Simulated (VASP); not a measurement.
# LuPd (Pm-3m) in VASP: single point with r2SCAN

Aim: the single point of LuPd with r2SCAN.

All numbers are computed with VASP 6.6.1; they aren't measurements. Logs are shortened: lines on timing, memory, paths and dates and some standing lists are left out, and cuts for length are marked.

## (1) The cell of the first run

It takes space group Pm-3m (No. 221, cubic). Conventional cell: a = 3.371 Å, b = 3.371 Å, c = 3.371 Å, α = 90.00°, β = 90.00°, γ = 90.00°. Pd (site symmetry m-3m) has 8 Lu at 2.92 Å and 6 Pd at 3.37 Å within 3.8 Å. Within 3.8 Å of Lu (site symmetry m-3m) lie 8 Pd at 2.92 Å and 6 Lu at 3.37 Å.

## (2) Single point, r2SCAN

File POSCAR:

```
LuPd
1.0
    3.3713780000      0.0000000000      0.0000000000
    0.0000000000      3.3713780000      0.0000000000
    0.0000000000      0.0000000000      3.3713780000
Pd Lu
1 1
Direct
    0.0000000000      0.0000000000      0.0000000000
    0.5000000000      0.5000000000      0.5000000000
```

File INCAR.step1:

```
SYSTEM = LuPd
PREC = Accurate ; ENCUT = 660
ISMEAR = 1 ; SIGMA = 0.1964
LREAL = .FALSE. ; LASPH = .TRUE.
NELM = 120 ; NBANDS = 24
GGA = PE ; ALGO = Normal
EDIFF = 1E-5 ; LWAVE = .TRUE.
LCHARG = .FALSE. ; GGA_COMPAT = .FALSE.
```

File INCAR.step2:

```
SYSTEM = LuPd
PREC = Accurate ; ENCUT = 660
EDIFF = 1E-6 ; ISMEAR = 1
SIGMA = 0.1964 ; LREAL = .FALSE.
LASPH = .TRUE. ; NELM = 120
ALGO = Normal ; ISIF = 2
LWAVE = .FALSE. ; LCHARG = .FALSE.
METAGGA = R2SCAN ; LMIXTAU = .TRUE.
NBANDS = 24 ; ISTART = 1
GGA_COMPAT = .FALSE.
```

File KPOINTS:

```
regular mesh
0
G
  8 8 8
  0 0 0
```

Potentials or basis: VASP PAW PBE potentials, release 64 (Pd, Lu).

Command:

```bash
$ cat potpaw_PBE.64/Pd/POTCAR potpaw_PBE.64/Lu/POTCAR > POTCAR
$ cp INCAR.step1 INCAR
$ mpirun -np 1 vasp_std > vasp.out
$ cp INCAR.step2 INCAR
$ mpirun -np 1 vasp_std > vasp.out
```

OUTCAR:

```text
SYSTEM = LuPd
   PREC = Accurate
   ENCUT = 660
   EDIFF = 1E-6
   ISMEAR = 1
   LREAL = .FALSE.
   LASPH = .TRUE.
   NELM = 120
   ISIF = 2
   METAGGA = R2SCAN
   ISTART = 1

 ion  position               nearest neighbor table
   1  0.000  0.000  0.000-   2 2.92   2 2.92   2 2.92   2 2.92   2 2.92   2 2.92   2 2.92   2 2.92

   2  0.500  0.500  0.500-   1 2.92   1 2.92   1 2.92   1 2.92   1 2.92   1 2.92   1 2.92   1 2.92

  LATTYP: Found a simple cubic cell.
 ALAT       =     3.3713780000

  Lattice vectors:

 A1 = (   3.3713780000,   0.0000000000,   0.0000000000)
 A2 = (   0.0000000000,   3.3713780000,   0.0000000000)
 A3 = (   0.0000000000,   0.0000000000,   3.3713780000)

Analysis of symmetry for initial positions (statically):
=====================================================================
 Subroutine PRICEL returns:
 Original cell was already a primitive cell.

 Routine SETGRP: Setting up the symmetry group for a
 simple cubic supercell.

 Subroutine GETGRP returns: Found 48 space group operations
 (whereof 48 operations were pure point group operations)
 out of a pool of 48 trial point group operations.

The static configuration has the point symmetry O_h .

Analysis of symmetry for dynamics (positions and initial velocities):
=====================================================================
 Subroutine PRICEL returns:
 Original cell was already a primitive cell.

 Routine SETGRP: Setting up the symmetry group for a
 simple cubic supercell.

 Subroutine GETGRP returns: Found 48 space group operations
 (whereof 48 operations were pure point group operations)
 out of a pool of 48 trial point group operations.

The dynamic configuration has the point symmetry O_h .

 Subroutine INISYM returns: Found 48 space group operations
 (whereof 48 operations are pure point group operations),
 and found     1 'primitive' translations

----------------------------------------------------------------------------------------

                                     Primitive cell

  volume of cell :      38.3197

  direct lattice vectors                    reciprocal lattice vectors
     3.371378000  0.000000000  0.000000000     0.296614619  0.000000000  0.000000000
     0.000000000  3.371378000  0.000000000     0.000000000  0.296614619  0.000000000
     0.000000000  0.000000000  3.371378000     0.000000000  0.000000000  0.296614619

  length of vectors
     3.371378000  3.371378000  3.371378000     0.296614619  0.296614619  0.296614619

  position of ions in fractional coordinates (direct lattice)
     0.000000000  0.000000000  0.000000000
     0.500000000  0.500000000  0.500000000

  ion indices of the primitive-cell ions
   primitive index   ion index
                 1           1
                 2           2

----------------------------------------------------------------------------------------

 KPOINTS: regular mesh

Automatic generation of k-mesh.
 Grid dimensions read from file:
 generate k-points for:    8    8    8

 Generating k-lattice:

  Cartesian coordinates                     Fractional coordinates (reciprocal lattice)
     0.037076827  0.000000000  0.000000000     0.125000000  0.000000000  0.000000000
     0.000000000  0.037076827  0.000000000     0.000000000  0.125000000  0.000000000
     0.000000000  0.000000000  0.037076827     0.000000000  0.000000000  0.125000000

  Length of vectors
     0.037076827  0.037076827  0.037076827

  Shift w.r.t. Gamma in fractional coordinates (k-lattice)
     0.000000000  0.000000000  0.000000000

 Subroutine IBZKPT returns following result:
 ===========================================

 Found     35 irreducible k-points:

 Following reciprocal coordinates:
            Coordinates               Weight
  0.000000  0.000000  0.000000      1.000000
  0.125000  0.000000  0.000000      6.000000
  0.250000  0.000000  0.000000      6.000000
  0.375000  0.000000  0.000000      6.000000
  0.500000  0.000000  0.000000      3.000000
  0.125000  0.125000  0.000000     12.000000
[... 16 lines left out ...]
  0.375000  0.375000  0.125000     24.000000
  0.500000  0.375000  0.125000     24.000000
 [... further k-points ...]
   k-points           NKPTS =     35   k-points in BZ     NKDIM =     35   number of bands    NBANDS=     24
   number of dos      NEDOS =    301   number of ions     NIONS =      2
   total plane-waves  NPLWV =  21952
   dimension x,y,z NGX =    28 NGY =   28 NGZ =   28
   dimension x,y,z NGXF=    56 NGYF=   56 NGZF=   56
   ions per type =               1   1
   NGX,Y,Z   is equivalent  to a cutoff of  13.81, 13.81, 13.81 a.u.
   NGXF,Y,Z  is equivalent  to a cutoff of  27.61, 27.61, 27.61 a.u.
 SYSTEM =  LuPd
   PREC   = accura    normal or accurate (medium, high low for compatibility)
   ISTART =      1    job   : 0-new  1-cont  2-samecut
   ICHARG =      0    charge: 1-file 2-atom 10-const
   ISPIN  =      1    spin polarized calculation?
   LNONCOLLINEAR =      F non collinear calculations
   LSORBIT =      F    spin-orbit coupling
   LASPH  =      T    aspherical Exc in radial PAW
   ENCUT  =  660.0 eV  48.51 Ry    6.96 a.u.   7.06  7.06  7.06*2*pi/ulx,y,z
   NELM   =    120;   NELMIN=  2; NELMDL=  0     # of ELM steps
   EDIFF  = 0.1E-05   stopping-criterion for ELM
   LREAL  =      F    real-space projection
   EDIFFG = 0.1E-04   stopping-criterion for IOM
   NSW    =      0    number of steps for IOM
   IBRION =     -1    ionic relax: 0-MD 1-quasi-New 2-CG
   NFREE  =      0    steps in history (QN), initial steepest desc. (CG)
   ISIF   =      2    stress and relaxation
   ISYM   =      2    0-nonsym 1-usesym 2-fastsym
   POTIM  = 0.5000    time-step for ionic-motion
   TEBEG  =    0.0;   TEEND  =   0.0 temperature during run
   PSTRESS=    0.0 pullay stress
   NELECT =      35.0000    total number of electrons
   NUPDOWN=      -1.0000    fix difference up-down
   EMIN   =  10.00;   EMAX   =-10.00  energy-range for DOS
   EFERMI =   0.00;   METHOD = LEGACY
   ISMEAR =     1;   SIGMA  =   0.20  broadening in eV -4-tet -1-fermi 0-gaus
   EFERMI_NEDOS =   21; number of points for ismear=-14 and -15
   IALGO  =     38    algorithm
   IMIX   =      4    mixing-type and parameters
     AMIX     =   0.40;   BMIX     =  1.00
     AMIX_MAG =   1.60;   BMIX_MAG =  1.00
  volume/ion in A,a.u.               =      19.16       129.30
  Fermi-wavevector in a.u.,A,eV,Ry     =   1.588388  3.001619 34.327199  2.522978
  Thomas-Fermi vector in A             =   2.687400
   LORBIT       =      0    0 simple, 1 ext, 2 COOP (PROOUT), +10 PAW based schemes
   METAGGA = R2SCAN    functional components
   LHFCALC =     F    Hartree Fock is set to
   AEXX    =    0.0000 exact exchange contribution
   IVDW    =     0    specifies the selected vdW correction
   LEPSILON=     F    determine dielectric tensor
   LRPA    =     F    only Hartree local field effects (RPA)
 non-spin polarized calculation
 Methfessel and Paxton  Order N= 1 SIGMA  =   0.20
  energy-cutoff  :      660.00
  volume of cell :       38.32
 maximum number of plane-waves:      1498
   NGX = 15   NGY = 15   NGZ = 15

 number of electron      35.0000018 magnetization

 Free energy of the ion-electron system (eV)
  ---------------------------------------------------
  ext. energy  EPLUGINS =         0.00000000
  ---------------------------------------------------
  free energy    TOTEN  =       -62.86430590 eV

  energy without entropy =      -62.86528494  energy(sigma->0) =      -62.86463225

 E-fermi :   6.2813     XC(G=0): -13.3556

 val. band max:        6.2195402354   @ k =   0.3750   0.1250   0.1250
 cond. band min:       6.2984504700   @ k =   0.3750   0.2500   0.0000
 fundamental gap:      0.0789102346
 Fermi energy:         6.2812600631

 k-point     1 :       0.0000    0.0000    0.0000
  band No.  band energies     occupation
      1     -51.8308      2.00000
      2     -21.7210      2.00000
      3     -21.7210      2.00000
      4     -21.7210      2.00000
      5      -1.4169      2.00000
      6       0.9672      2.00000
[... 16 lines left out ...]
     23      13.9692      0.00000
     24      13.9692      0.00000

 k-point     2 :       0.1250    0.0000    0.0000
  band No.  band energies     occupation
      1     -51.8286      2.00000
      2     -21.7761      2.00000
      3     -21.7175      2.00000
      4     -21.7175      2.00000
      5      -1.1070      2.00000
      6       0.8786      2.00000
[... 16 lines left out ...]
     23      13.1459      0.00000
     24      15.4753      0.00000

 k-point     3 :       0.2500    0.0000    0.0000
  band No.  band energies     occupation
      1     -51.8232      2.00000
      2     -21.9066      2.00000
      3     -21.7091      2.00000
      4     -21.7091      2.00000
      5      -0.2414      2.00000
      6       0.7992      2.00000
[... 16 lines left out ...]
     23      12.3248      0.00000
     24      17.6727      0.00000

 k-point     4 :       0.3750    0.0000    0.0000
  band No.  band energies     occupation
      1     -51.8179      2.00000
      2     -22.0337      2.00000
      3     -21.7006      2.00000
      4     -21.7006      2.00000
      5       0.7589      2.00000
      6       0.8800      2.00000
[... 16 lines left out ...]
     23      12.8587      0.00000
     24      19.4369      0.00000

 k-point     5 :       0.5000    0.0000    0.0000
  band No.  band energies     occupation
      1     -51.8156      2.00000
      2     -22.0855      2.00000
      3     -21.6971      2.00000
      4     -21.6971      2.00000
      5       0.7468      2.00000
      6       0.9130      2.00000
[... 16 lines left out ...]
     23      13.5065      0.00000
     24      19.2390      0.00000

 k-point     6 :       0.1250    0.1250    0.0000
  band No.  band energies     occupation
      1     -51.8264      2.00000
      2     -21.7769      2.00000
      3     -21.7665      2.00000
      4     -21.7137      2.00000
      5      -0.8139      2.00000
      6       0.8730      2.00000
[... 16 lines left out ...]
     23      13.8663      0.00000
     24      15.0679      0.00000
[... 379 lines left out ...]
 k-point    21 :       0.3750    0.2500    0.1250
  band No.  band energies     occupation
      1     -51.8089      2.00000
      2     -21.9991      2.00000
      3     -21.8638      2.00000
      4     -21.7331      2.00000
      5       0.8472      2.00000
      6       0.8917      2.00000
[... 16 lines left out ...]
     23      14.0951      0.00000
     24      16.4537      0.00000

 k-point    22 :       0.5000    0.2500    0.1250
  band No.  band energies     occupation
      1     -51.8067      2.00000
      2     -22.0477      2.00000
      3     -21.8578      2.00000
      4     -21.7283      2.00000
      5       0.8602      2.00000
      6       0.8896      2.00000
[... 16 lines left out ...]
     23      13.7897      0.00000
     24      17.0839      0.00000

 k-point    23 :       0.3750    0.3750    0.1250
  band No.  band energies     occupation
      1     -51.8039      2.00000
      2     -21.9841      2.00000
      3     -21.9759      2.00000
      4     -21.7208      2.00000
      5       0.8751      2.00000
      6       0.9321      2.00000
[... 16 lines left out ...]
     23      14.0771      0.00000
     24      15.9250      0.00000

 k-point    24 :       0.5000    0.3750    0.1250
  band No.  band energies     occupation
      1     -51.8019      2.00000
      2     -22.0273      2.00000
      3     -21.9722      2.00000
      4     -21.7157      2.00000
      5       0.9080      2.00000
      6       0.9217      2.00000
[... 16 lines left out ...]
     23      13.7726      0.00000
     24      15.9806      0.00000

 [... further k-points ...]

------------------------ aborting loop because EDIFF is reached ----------------------------------------

  FORCE on cell =-STRESS in cart. coord.  units (eV):
  Direction    XX          YY          ZZ          XY          YZ          ZX
  --------------------------------------------------------------------------------------
  -------------------------------------------------------------------------------------
  Total        1.3890351      1.3890351      1.3890351     -0.0000000     -0.0000000     -0.0000000
  in kB       58.0766347     58.0766347     58.0766347     -0.0000000     -0.0000000     -0.0000000
  external PRESSURE =      58.0766347 kB  Pullay stress =       0.0000000 kB

 VOLUME and BASIS-vectors are now :
 -----------------------------------------------------------------------------
  energy-cutoff  :      660.00
  volume of cell :       38.32
      direct lattice vectors                 reciprocal lattice vectors
     3.371378000  0.000000000  0.000000000     0.296614619  0.000000000  0.000000000
     0.000000000  3.371378000  0.000000000     0.000000000  0.296614619  0.000000000
     0.000000000  0.000000000  3.371378000     0.000000000  0.000000000  0.296614619

 POSITION                                       TOTAL-FORCE (eV/Angst)
 -----------------------------------------------------------------------------------
      0.00000      0.00000      0.00000         0.000000      0.000000      0.000000
      1.68569      1.68569      1.68569         0.000000      0.000000      0.000000
 -----------------------------------------------------------------------------------
    total drift:                                0.000000      0.000000      0.000000

  FREE ENERGIE OF THE ION-ELECTRON SYSTEM (eV)
  ---------------------------------------------------
  free  energy   TOTEN  =       -62.8643059042 eV

  energy  without entropy=      -62.8652849440  energy(sigma->0) =      -62.86463225
```

Run time: 2.5 min. Hardware: 1 thread of Intel Xeon 8481C, shared host; peak memory 0.21 GiB.

Results:

```
Free energy            : -62.8643 eV
Pressure               : 5.8 GPa
Band gap on the k mesh : zero (an odd number of electrons rules out a gap without spin polarisation)
```

Levels at points of the mesh, in eV from the Fermi level:
```tsv
k point	band 15	band 16	band 17	band 18	band 19	band 20
(0.00, 0.00, 0.00)	-3.29	-3.29	-3.29	1.83	1.83	6.22
(0.50, 0.00, 0.00)	-3.41	-3.41	-2.94	-1.04	0.44	2.37
(0.50, 0.50, 0.00)	-4.07	-2.39	-0.93	0.77	0.77	2.33
(0.50, 0.50, 0.50)	-2.36	-2.36	-1.48	-1.48	-1.48	4.74
```

Caveat: the cell stands under pressure; the PAW data sets were made with another functional, which shifts forces and pressure a little; spin-orbit coupling is left out, which moves the levels of the heavy elements.

The gap in the log of VASP goes by the Fermi energy; the results here count the filled bands.